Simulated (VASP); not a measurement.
# SrMoS3 (Pm-3m) in VASP: a series of runs

The runs below take SrMoS3 through single point, relaxation of cell and atoms, with LDA.

Everything below comes from runs of VASP 6.6.1. Logs are shortened: lines on timing, memory, paths and dates and some standing lists are left out, and cuts for length are marked.

### Step 1. The cell of the first run

The structure is cubic, space group Pm-3m (No. 221). The conventional cell has a = 4.678 Å, b = 4.678 Å, c = 4.678 Å, α = 90.00°, β = 90.00°, γ = 90.00°. Within 4.4 Å of Sr (site symmetry m-3m) lie 12 S at 3.31 Å and 8 Mo at 4.05 Å. Within 3.1 Å of Mo (site symmetry m-3m) lie 6 S at 2.34 Å. Within 3.1 Å of S (site symmetry 4/mmm) lie 2 Mo at 2.34 Å.

### Step 2. Single point, LDA

INCAR reads:

```
SYSTEM = SrMoS3
  ALGO = Normal
  EDIFF = 1E-7
  ENCUT = 520
  ISIF = 2
  ISMEAR = -1
  LASPH = .TRUE.
  LCHARG = .TRUE.
  LELF = .TRUE.
  LREAL = .FALSE.
  LVHAR = .TRUE.
  LWAVE = .FALSE.
  NBANDS = 29
  NELM = 60
  PREC = Accurate
  SIGMA = 0.02
```

KPOINTS reads:

```
k-points
0
G
  4 4 4
  0 0 0
```

POSCAR reads:

```
SrMoS3
1.0
    4.6783510214      0.0000000000      0.0000000000
    0.0000000000      4.6783510214      0.0000000000
    0.0000000000      0.0000000000      4.6783510214
Sr Mo S
1 1 3
Direct
    0.0000000000      0.0000000000      0.0000000000
    0.5000000000      0.5000000000      0.5000000000
    0.5000000000      0.5000000000      0.0000000000
    0.5000000000      0.0000000000      0.5000000000
    0.0000000000      0.5000000000      0.5000000000
```

Potentials or basis: VASP PAW LDA potentials, release 64 (Sr_sv, Mo_sv, S).

Run with:

```console
$ cat potpaw_LDA.64/Sr_sv/POTCAR potpaw_LDA.64/Mo_sv/POTCAR potpaw_LDA.64/S/POTCAR > POTCAR
$ mpirun -np 1 vasp_std > vasp.out
```

OUTCAR:

```text
SYSTEM = SrMoS3
   EDIFF = 1E-7
   ENCUT = 520
   ISIF = 2
   ISMEAR = -1
   LASPH = .TRUE.
   LREAL = .FALSE.
   NELM = 60
   PREC = Accurate

 ion  position               nearest neighbor table
   1  0.000  0.000  0.000-   3 3.31   4 3.31   5 3.31   4 3.31   5 3.31   3 3.31   5 3.31   5 3.31
                             3 3.31   4 3.31   4 3.31   3 3.31   2 4.05   2 4.05   2 4.05   2 4.05
   2  0.500  0.500  0.500-   3 2.34   4 2.34   5 2.34   3 2.34   4 2.34   5 2.34   1 4.05   1 4.05
                             1 4.05   1 4.05   1 4.05   1 4.05   1 4.05   1 4.05
   3  0.500  0.500  0.000-   2 2.34   2 2.34   1 3.31   1 3.31   1 3.31   1 3.31
   4  0.500  0.000  0.500-   2 2.34   2 2.34   1 3.31   1 3.31   1 3.31   1 3.31
   5  0.000  0.500  0.500-   2 2.34   2 2.34   1 3.31   1 3.31   1 3.31   1 3.31

  LATTYP: Found a simple cubic cell.
 ALAT       =     4.6783510214

  Lattice vectors:

 A1 = (   4.6783510214,   0.0000000000,   0.0000000000)
 A2 = (   0.0000000000,   4.6783510214,   0.0000000000)
 A3 = (   0.0000000000,   0.0000000000,   4.6783510214)

Analysis of symmetry for initial positions (statically):
=====================================================================
 Subroutine PRICEL returns:
 Original cell was already a primitive cell.

 Routine SETGRP: Setting up the symmetry group for a
 simple cubic supercell.

 Subroutine GETGRP returns: Found 48 space group operations
 (whereof 48 operations were pure point group operations)
 out of a pool of 48 trial point group operations.

The static configuration has the point symmetry O_h .

Analysis of symmetry for dynamics (positions and initial velocities):
=====================================================================
 Subroutine PRICEL returns:
 Original cell was already a primitive cell.

 Routine SETGRP: Setting up the symmetry group for a
 simple cubic supercell.

 Subroutine GETGRP returns: Found 48 space group operations
 (whereof 48 operations were pure point group operations)
 out of a pool of 48 trial point group operations.

The dynamic configuration has the point symmetry O_h .

 Subroutine INISYM returns: Found 48 space group operations
 (whereof 48 operations are pure point group operations),
 and found     1 'primitive' translations

----------------------------------------------------------------------------------------

                                     Primitive cell

  volume of cell :     102.3949

  direct lattice vectors                    reciprocal lattice vectors
     4.678351021  0.000000000  0.000000000     0.213750528  0.000000000  0.000000000
     0.000000000  4.678351021  0.000000000     0.000000000  0.213750528  0.000000000
     0.000000000  0.000000000  4.678351021     0.000000000  0.000000000  0.213750528

  length of vectors
     4.678351021  4.678351021  4.678351021     0.213750528  0.213750528  0.213750528

  position of ions in fractional coordinates (direct lattice)
     0.000000000  0.000000000  0.000000000
     0.500000000  0.500000000  0.500000000
     0.500000000  0.500000000  0.000000000
     0.500000000  0.000000000  0.500000000
     0.000000000  0.500000000  0.500000000

  ion indices of the primitive-cell ions
   primitive index   ion index
                 1           1
                 2           2
                 3           3
                 4           4
                 5           5

----------------------------------------------------------------------------------------

 KPOINTS: k-points

Automatic generation of k-mesh.
 Grid dimensions read from file:
 generate k-points for:    4    4    4

 Generating k-lattice:

  Cartesian coordinates                     Fractional coordinates (reciprocal lattice)
     0.053437632  0.000000000  0.000000000     0.250000000  0.000000000  0.000000000
     0.000000000  0.053437632  0.000000000     0.000000000  0.250000000  0.000000000
     0.000000000  0.000000000  0.053437632     0.000000000  0.000000000  0.250000000

  Length of vectors
     0.053437632  0.053437632  0.053437632

  Shift w.r.t. Gamma in fractional coordinates (k-lattice)
     0.000000000  0.000000000  0.000000000

 Subroutine IBZKPT returns following result:
 ===========================================

 Found     10 irreducible k-points:

 Following reciprocal coordinates:
            Coordinates               Weight
  0.000000  0.000000  0.000000      1.000000
  0.250000  0.000000  0.000000      6.000000
  0.500000  0.000000  0.000000      3.000000
  0.250000  0.250000  0.000000     12.000000
  0.500000  0.250000  0.000000     12.000000
  0.500000  0.500000  0.000000      3.000000
  0.250000  0.250000  0.250000      8.000000
  0.500000  0.250000  0.250000     12.000000
  0.500000  0.500000  0.250000      6.000000
  0.500000  0.500000  0.500000      1.000000
   k-points           NKPTS =     10   k-points in BZ     NKDIM =     10   number of bands    NBANDS=     29
   number of dos      NEDOS =    301   number of ions     NIONS =      5
   total plane-waves  NPLWV =  46656
   dimension x,y,z NGX =    36 NGY =   36 NGZ =   36
   dimension x,y,z NGXF=    72 NGYF=   72 NGZF=   72
   ions per type =               1   1   3
   NGX,Y,Z   is equivalent  to a cutoff of  12.79, 12.79, 12.79 a.u.
   NGXF,Y,Z  is equivalent  to a cutoff of  25.59, 25.59, 25.59 a.u.
 SYSTEM =  SrMoS3
   PREC   = accura    normal or accurate (medium, high low for compatibility)
   ISTART =      0    job   : 0-new  1-cont  2-samecut
   ICHARG =      2    charge: 1-file 2-atom 10-const
   ISPIN  =      1    spin polarized calculation?
   LNONCOLLINEAR =      F non collinear calculations
   LSORBIT =      F    spin-orbit coupling
   LASPH  =      T    aspherical Exc in radial PAW
   ENCUT  =  520.0 eV  38.22 Ry    6.18 a.u.   8.70  8.70  8.70*2*pi/ulx,y,z
   NELM   =     60;   NELMIN=  2; NELMDL= -5     # of ELM steps
   EDIFF  = 0.1E-06   stopping-criterion for ELM
   LREAL  =      F    real-space projection
   EDIFFG = 0.1E-05   stopping-criterion for IOM
   NSW    =      0    number of steps for IOM
   IBRION =     -1    ionic relax: 0-MD 1-quasi-New 2-CG
   NFREE  =      0    steps in history (QN), initial steepest desc. (CG)
   ISIF   =      2    stress and relaxation
   ISYM   =      2    0-nonsym 1-usesym 2-fastsym
   POTIM  = 0.5000    time-step for ionic-motion
   TEBEG  =    0.0;   TEEND  =   0.0 temperature during run
   PSTRESS=    0.0 pullay stress
   NELECT =      42.0000    total number of electrons
   NUPDOWN=      -1.0000    fix difference up-down
   EMIN   =  10.00;   EMAX   =-10.00  energy-range for DOS
   EFERMI =   0.00;   METHOD = LEGACY
   ISMEAR =    -1;   SIGMA  =   0.02  broadening in eV -4-tet -1-fermi 0-gaus
   EFERMI_NEDOS =   21; number of points for ismear=-14 and -15
   IALGO  =     38    algorithm
   IMIX   =      4    mixing-type and parameters
     AMIX     =   0.40;   BMIX     =  1.00
     AMIX_MAG =   1.60;   BMIX_MAG =  1.00
  volume/ion in A,a.u.               =      20.48       138.20
  Fermi-wavevector in a.u.,A,eV,Ry     =   1.216368  2.298603 20.130528  1.479552
  Thomas-Fermi vector in A             =   2.351725
   LORBIT       =      0    0 simple, 1 ext, 2 COOP (PROOUT), +10 PAW based schemes
   GGA     = CA    functional components
   LHFCALC =     F    Hartree Fock is set to
   AEXX    =    0.0000 exact exchange contribution
   IVDW    =     0    specifies the selected vdW correction
   LEPSILON=     F    determine dielectric tensor
   LRPA    =     F    only Hartree local field effects (RPA)
 non-spin polarized calculation
  energy-cutoff  :      520.00
  volume of cell :      102.39
 maximum number of plane-waves:      2800
 NGX is ok and might be reduce to    36
   NGX = 17   NGY = 17   NGZ = 17

 number of electron      41.9999999 magnetization

 Free energy of the ion-electron system (eV)
  ---------------------------------------------------
  ext. energy  EPLUGINS =         0.00000000
  ---------------------------------------------------
  free energy    TOTEN  =       -33.07734427 eV

  energy without entropy =      -33.06370301  energy(sigma->0) =      -33.07052364

 E-fermi :   6.0760     XC(G=0): -10.5364

 val. band max:        6.0580832884   @ k =   0.2500   0.2500   0.0000
 cond. band min:       6.1102470549   @ k =   0.2500   0.0000   0.0000
 fundamental gap:      0.0521637665
 Fermi energy:         6.0759696893

 k-point     1 :       0.0000    0.0000    0.0000
  band No.  band energies     occupation
      1     -55.4766      2.00000
      2     -29.8119      2.00000
      3     -29.8119      2.00000
      4     -29.8119      2.00000
      5     -29.3872      2.00000
      6     -11.4648      2.00000
[... 21 lines left out ...]
     28       8.4859      0.00000
     29       9.9175      0.00000

 k-point     2 :       0.2500    0.0000    0.0000
  band No.  band energies     occupation
      1     -55.4765      2.00000
      2     -29.8177      2.00000
      3     -29.8118      2.00000
      4     -29.8118      2.00000
      5     -29.3860      2.00000
      6     -11.5273      2.00000
[... 21 lines left out ...]
     28       9.5220      0.00000
     29       9.7347      0.00000

 k-point     3 :       0.5000    0.0000    0.0000
  band No.  band energies     occupation
      1     -55.4763      2.00000
      2     -29.8234      2.00000
      3     -29.8117      2.00000
      4     -29.8117      2.00000
      5     -29.3848      2.00000
      6     -11.5864      2.00000
[... 21 lines left out ...]
     28      10.6993      0.00000
     29      11.0304      0.00000

 k-point     4 :       0.2500    0.2500    0.0000
  band No.  band energies     occupation
      1     -55.4763      2.00000
      2     -29.8176      2.00000
      3     -29.8172      2.00000
      4     -29.8117      2.00000
      5     -29.3851      2.00000
      6     -11.5231      2.00000
[... 149 lines left out ...]
     28      10.9096      0.00000
     29      10.9914      0.00000

 k-point     9 :       0.5000    0.5000    0.2500
  band No.  band energies     occupation
      1     -55.4760      2.00000
      2     -29.8224      2.00000
      3     -29.8224      2.00000
      4     -29.8168      2.00000
      5     -29.3831      2.00000
      6     -11.5254      2.00000
[... 21 lines left out ...]
     28      10.6624      0.00000
     29      10.9532      0.00000

 k-point    10 :       0.5000    0.5000    0.5000
  band No.  band energies     occupation
      1     -55.4759      2.00000
      2     -29.8223      2.00000
      3     -29.8223      2.00000
      4     -29.8223      2.00000
      5     -29.3823      2.00000
      6     -11.5111      2.00000
[... 21 lines left out ...]
     28      10.9517      0.00000
     29      10.9517      0.00000

------------------------ aborting loop because EDIFF is reached ----------------------------------------

  FORCE on cell =-STRESS in cart. coord.  units (eV):
  Direction    XX          YY          ZZ          XY          YZ          ZX
  --------------------------------------------------------------------------------------
  -------------------------------------------------------------------------------------
  Total        0.1082363      0.1082363      0.1082363     -0.0000000     -0.0000000     -0.0000000
  in kB        1.6935776      1.6935776      1.6935776     -0.0000000     -0.0000000     -0.0000000
  external PRESSURE =       1.6935776 kB  Pullay stress =       0.0000000 kB

 VOLUME and BASIS-vectors are now :
 -----------------------------------------------------------------------------
  energy-cutoff  :      520.00
  volume of cell :      102.39
      direct lattice vectors                 reciprocal lattice vectors
     4.678351021  0.000000000  0.000000000     0.213750528  0.000000000  0.000000000
     0.000000000  4.678351021  0.000000000     0.000000000  0.213750528  0.000000000
     0.000000000  0.000000000  4.678351021     0.000000000  0.000000000  0.213750528

 POSITION                                       TOTAL-FORCE (eV/Angst)
 -----------------------------------------------------------------------------------
      0.00000      0.00000      0.00000         0.000000      0.000000      0.000000
      2.33918      2.33918      2.33918         0.000000      0.000000      0.000000
      2.33918      2.33918      0.00000         0.000000      0.000000      0.000000
      2.33918      0.00000      2.33918         0.000000      0.000000      0.000000
      0.00000      2.33918      2.33918         0.000000      0.000000      0.000000
 -----------------------------------------------------------------------------------
    total drift:                                0.000000      0.000000      0.000000

  FREE ENERGIE OF THE ION-ELECTRON SYSTEM (eV)
  ---------------------------------------------------
  free  energy   TOTEN  =       -33.0773442677 eV

  energy  without entropy=      -33.0637030055  energy(sigma->0) =      -33.07052364
```

Run time: 29 s. Hardware: 1 thread of Intel Xeon 8259CL, shared host; peak memory 0.19 GiB.

Results:

```
Free energy            : -33.0773 eV
Pressure               : 0.2 GPa
Band gap on the k mesh : zero (bands 21 and 22 overlap by 2.20 eV)
```

Levels at points of the mesh, in eV from the Fermi level:
```tsv
k point	band 18	band 19	band 20	band 21	band 22	band 23	band 24	band 25
(0.00, 0.00, 0.00)	-2.03	-2.03	-2.03	-0.99	-0.99	-0.99	0.18	0.18
(0.50, 0.00, 0.00)	-3.02	-1.92	-1.46	-1.46	0.39	1.04	1.04	2.56
(0.50, 0.50, 0.00)	-2.86	-2.86	-0.56	0.82	0.88	0.88	1.37	4.02
(0.50, 0.50, 0.50)	-0.41	-0.41	-0.41	1.20	1.20	1.20	2.24	3.58
```

### Step 3. Relaxation of cell and atoms, LDA

This run uses another cell than the first one, of 26.97 Å³/atom.

INCAR reads:

```
SYSTEM = SrMoS3
ALGO = Normal ; EDIFF = 1E-6
EDIFFG = -0.01 ; ENCUT = 600
GGA = CA ; IBRION = 2
ISIF = 3 ; ISMEAR = -1
LASPH = .TRUE. ; LCHARG = .FALSE.
LREAL = .FALSE. ; LWAVE = .FALSE.
NELM = 100 ; NSW = 100
PREC = Accurate ; SIGMA = 0.02
```

KPOINTS is that of step 2.

Changes to POSCAR since step 2:

```diff
@@ -2,5 +2,5 @@
 1.0
-    4.6783510214      0.0000000000      0.0000000000
-    0.0000000000      4.6783510214      0.0000000000
-    0.0000000000      0.0000000000      4.6783510214
+    5.1282000000      0.0000000000      0.0000000000
+    0.0000000000      5.1282000000      0.0000000000
+    0.0000000000      0.0000000000      5.1282000000
 Sr Mo S
```

Potentials or basis: VASP PAW LDA potentials, release 64 (Sr_sv, Mo_sv, S).

Run with:

```console
$ cat potpaw_LDA.64/Sr_sv/POTCAR potpaw_LDA.64/Mo_sv/POTCAR potpaw_LDA.64/S/POTCAR > POTCAR
$ mpirun -np 1 vasp_std > vasp.out
```

Wall time 3.2 min (1 thread of Intel Xeon 8259CL, shared host); peak memory 0.25 GiB.

It converged, with:

```
Free energy                           : -33.0817 eV
Relaxed volume                        : 20.52 Å³/atom
Relaxed cell                          : a = 4.681 Å, b = 4.681 Å, c = 4.681 Å, α = 90.00°, β = 90.00°, γ = 90.00°
Space group after relaxing (to 0.1 Å) : Pm-3m (No. 221)
Energy gained by relaxing             : 397.4 meV/atom
Ionic steps                           : 6
Pressure after relaxing               : 0.0 GPa
Band gap on the k mesh                : zero (bands 21 and 22 overlap by 2.19 eV)
```

Step by step:
| step | energy change (eV) | largest force (eV/Å) | pressure (GPa) | volume (Å³) |
| --- | --- | --- | --- | --- |
| 1 | 0.0000 | 0.0000 | -15.28 | 134.86 |
| 2 | -1.4287 | 0.0000 | 16.60 | 90.63 |
| 3 | -1.9868 | 0.0000 | -0.19 | 102.79 |
| 4 | -1.9864 | 0.0000 | 0.41 | 102.20 |
| 5 | -1.9865 | 0.0000 | -0.33 | 102.93 |
| 6 | -1.9869 | 0.0000 | 0.01 | 102.60 |

Final structure:
```yaml
crystal:
  lattice:
    - [4.68148, 0.00000, 0.00000]
    - [0.00000, 4.68148, 0.00000]
    - [0.00000, 0.00000, 4.68148]
  atoms:
    - { symbol: Sr, position: [0.00000, 0.00000, 0.00000] }
    - { symbol: Mo, position: [0.50000, 0.50000, 0.50000] }
    - { symbol: S, position: [0.50000, 0.50000, 0.00000] }
    - { symbol: S, position: [0.50000, 0.00000, 0.50000] }
    - { symbol: S, position: [0.00000, 0.50000, 0.50000] }
```

Levels at points of the mesh, in eV from the Fermi level:
```
           k point  band 18  band 19  band 20  band 21  band 22  band 23  band 24  band 25
(0.00, 0.00, 0.00)    -2.02    -2.02    -2.02    -0.99    -0.99    -0.99     0.18     0.18
(0.50, 0.00, 0.00)    -3.01    -1.91    -1.46    -1.46     0.39     1.04     1.04     2.55
(0.50, 0.50, 0.00)    -2.85    -2.85    -0.56     0.82     0.87     0.87     1.36     4.02
(0.50, 0.50, 0.50)    -0.41    -0.41    -0.41     1.20     1.20     1.20     2.24     3.57
```

Caveat: the volume moved by over 15 % at a fixed basis, so the end points are rough.

The gap in the log of VASP goes by the Fermi energy; the results here count the filled bands.